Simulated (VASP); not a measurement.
OSZICAR of a VASP run on ZrS2 (1T layered):

File OSZICAR:
```
       N       E                     dE             d eps       ncg     rms          rms(c)
DAV:   1     0.176612287332E+03    0.17661E+03   -0.12020E+04   896   0.137E+03
DAV:   2    -0.847642841586E+01   -0.18509E+03   -0.18309E+03  1176   0.311E+02
DAV:   3    -0.180365129717E+02   -0.95601E+01   -0.94952E+01  1592   0.666E+01
DAV:   4    -0.182728211659E+02   -0.23631E+00   -0.23627E+00  1288   0.859E+00
DAV:   5    -0.182772584828E+02   -0.44373E-02   -0.44372E-02  1440   0.106E+00    0.140E+01
DAV:   6    -0.158008547688E+02    0.24764E+01   -0.11622E+01  1072   0.175E+01    0.737E+00
DAV:   7    -0.157661705465E+02    0.34684E-01   -0.61568E-01  1368   0.491E+00    0.378E+00
DAV:   8    -0.157686730653E+02   -0.25025E-02   -0.10908E-01  1216   0.225E+00    0.647E-01
DAV:   9    -0.157703043008E+02   -0.16312E-02   -0.12939E-02  1296   0.788E-01    0.498E-01
DAV:  10    -0.157706619078E+02   -0.35761E-03   -0.13437E-03  1288   0.293E-01    0.162E-01
DAV:  11    -0.157706712077E+02   -0.93000E-05   -0.15610E-04  1072   0.810E-02    0.604E-02
DAV:  12    -0.157706918835E+02   -0.20676E-04   -0.51848E-05  1288   0.547E-02    0.241E-02
DAV:  13    -0.157706919853E+02   -0.10182E-06   -0.15468E-06  1312   0.821E-03    0.105E-02
DAV:  14    -0.157706919892E+02   -0.38408E-08   -0.40733E-07  1224   0.520E-03
   1 F= -.15770692E+02 E0= -.15770692E+02  d E =-.157707E+02
       N       E                     dE             d eps       ncg     rms          rms(c)
DAV:   1    -0.157980407554E+02   -0.27349E-01   -0.24497E+00   896   0.883E+00    0.121E+00
DAV:   2    -0.158012017160E+02   -0.31610E-02   -0.11070E-01   976   0.210E+00    0.497E-01
DAV:   3    -0.158004158066E+02    0.78591E-03   -0.32619E-03  1456   0.377E-01    0.302E-01
DAV:   4    -0.158000727039E+02    0.34310E-03   -0.32268E-03  1008   0.337E-01    0.713E-02
DAV:   5    -0.158000528875E+02    0.19816E-04   -0.26879E-04  1112   0.106E-01    0.384E-02
DAV:   6    -0.158000365605E+02    0.16327E-04   -0.10190E-04  1032   0.564E-02    0.176E-02
DAV:   7    -0.158000382883E+02   -0.17278E-05   -0.11908E-05  1168   0.224E-02    0.517E-03
DAV:   8    -0.158000380817E+02    0.20657E-06   -0.16095E-06  1008   0.782E-03    0.389E-03
DAV:   9    -0.158000380571E+02    0.24579E-07   -0.26165E-07  1096   0.348E-03
   2 F= -.15800038E+02 E0= -.15800038E+02  d E =-.293461E-01
       N       E                     dE             d eps       ncg     rms          rms(c)
DAV:   1    -0.158114926739E+02   -0.11455E-01   -0.38411E+00   896   0.111E+01    0.158E+00
DAV:   2    -0.158161661608E+02   -0.46735E-02   -0.17266E-01   976   0.263E+00    0.640E-01
DAV:   3    -0.158148719891E+02    0.12942E-02   -0.51585E-03  1424   0.474E-01    0.396E-01
DAV:   4    -0.158143187180E+02    0.55327E-03   -0.51777E-03   992   0.426E-01    0.894E-02
DAV:   5    -0.158142849912E+02    0.33727E-04   -0.42835E-04  1096   0.135E-01    0.488E-02
DAV:   6    -0.158142603788E+02    0.24612E-04   -0.17207E-04  1032   0.734E-02    0.230E-02
DAV:   7    -0.158142626029E+02   -0.22242E-05   -0.18395E-05  1136   0.279E-02    0.614E-03
DAV:   8    -0.158142622949E+02    0.30805E-06   -0.26587E-06   992   0.102E-02    0.398E-03
DAV:   9    -0.158142622736E+02    0.21266E-07   -0.41523E-07  1056   0.444E-03
   3 F= -.15814262E+02 E0= -.15814262E+02  d E =-.435703E-01
       N       E                     dE             d eps       ncg     rms          rms(c)
DAV:   1    -0.158142930413E+02   -0.30746E-04   -0.11638E-02   896   0.606E-01    0.749E-02
DAV:   2    -0.158143044811E+02   -0.11440E-04   -0.50447E-04   984   0.143E-01    0.324E-02
DAV:   3    -0.158143007108E+02    0.37703E-05   -0.16485E-05  1440   0.264E-02    0.198E-02
DAV:   4    -0.158142996897E+02    0.10211E-05   -0.11774E-05  1000   0.206E-02    0.422E-03
DAV:   5    -0.158142996239E+02    0.65855E-07   -0.10111E-06  1144   0.652E-03    0.264E-03
DAV:   6    -0.158142996097E+02    0.14199E-07   -0.29434E-07   832   0.322E-03
   4 F= -.15814300E+02 E0= -.15814300E+02  d E =-.436076E-01
       N       E                     dE             d eps       ncg     rms          rms(c)
DAV:   1    -0.158404928738E+02   -0.26193E-01   -0.11963E+00   896   0.867E+00    0.901E-01
DAV:   2    -0.158229093893E+02    0.17583E-01   -0.74124E-02  1048   0.179E+00    0.447E-01
DAV:   3    -0.158200819345E+02    0.28275E-02   -0.66760E-03  1192   0.536E-01    0.190E-01
DAV:   4    -0.158193381206E+02    0.74381E-03   -0.19413E-03  1248   0.307E-01    0.625E-02
DAV:   5    -0.158193068695E+02    0.31251E-04   -0.23883E-04  1240   0.965E-02    0.269E-02
DAV:   6    -0.158193074191E+02   -0.54964E-06   -0.25778E-05  1192   0.329E-02    0.122E-02
DAV:   7    -0.158193086040E+02   -0.11849E-05   -0.74542E-06  1120   0.175E-02    0.559E-03
DAV:   8    -0.158193087134E+02   -0.10931E-06   -0.34119E-07  1168   0.529E-03    0.237E-03
DAV:   9    -0.158193086774E+02    0.35937E-07   -0.20429E-07   632   0.256E-03
   5 F= -.15819309E+02 E0= -.15819309E+02  d E =-.500907E-02
       N       E                     dE             d eps       ncg     rms          rms(c)
DAV:   1    -0.158285922709E+02   -0.92836E-02   -0.46988E-01   896   0.543E+00    0.562E-01
DAV:   2    -0.158216401843E+02    0.69521E-02   -0.29240E-02  1048   0.112E+00    0.281E-01
DAV:   3    -0.158205304503E+02    0.11097E-02   -0.26166E-03  1184   0.333E-01    0.119E-01
DAV:   4    -0.158202354084E+02    0.29504E-03   -0.75691E-04  1248   0.194E-01    0.399E-02
DAV:   5    -0.158202223191E+02    0.13089E-04   -0.93554E-05  1216   0.610E-02    0.169E-02
DAV:   6    -0.158202224484E+02   -0.12936E-06   -0.10189E-05  1200   0.206E-02    0.764E-03
DAV:   7    -0.158202228865E+02   -0.43813E-06   -0.28833E-06  1088   0.109E-02    0.351E-03
DAV:   8    -0.158202229080E+02   -0.21487E-07   -0.12070E-07   688   0.329E-03
   6 F= -.15820223E+02 E0= -.15820223E+02  d E =-.592330E-02
```

Problem. Which electronic solver shows in the log?

Solution. It is blocked Davidson (ALGO = Normal, or the opening steps of other solvers). The INCAR had ALGO = Normal.

Problem. Can the final energy be trusted as converged?

Solution. The run converged. It stopped with EDIFF = 1E-7, NELM = 100, NSW = 30 and EDIFFG = -0.01 after 6 ionic steps (optB88-vdW, plane waves, VASP's PBE PAW potentials (set 64)).

The compound is ZrS2 in the 1T layered structure. This cell is one point of a volume scan, at 1.06 of the reference volume. Symmetry was kept, so distortions that lower it aren't found.
